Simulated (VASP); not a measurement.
All values below come from PBEsol GGA, VASP's PBE PAW potentials (set 64) (plane waves; VASP).

Gaps are without spin-orbit coupling.

Problem. Order these relaxed crystals by band gap, smallest first: Bi2Te3, R-3m (166); Cd4TeSe3, Pmm2 (25); TlIO3, R3m (160); ZnCdSe2, R3m (160).

Solution. Bi2Te3, R-3m (166) (0.21 eV), Cd4TeSe3, Pmm2 (25) (0.33 eV), ZnCdSe2, R3m (160) (0.62 eV), TlIO3, R3m (160) (2.25 eV)
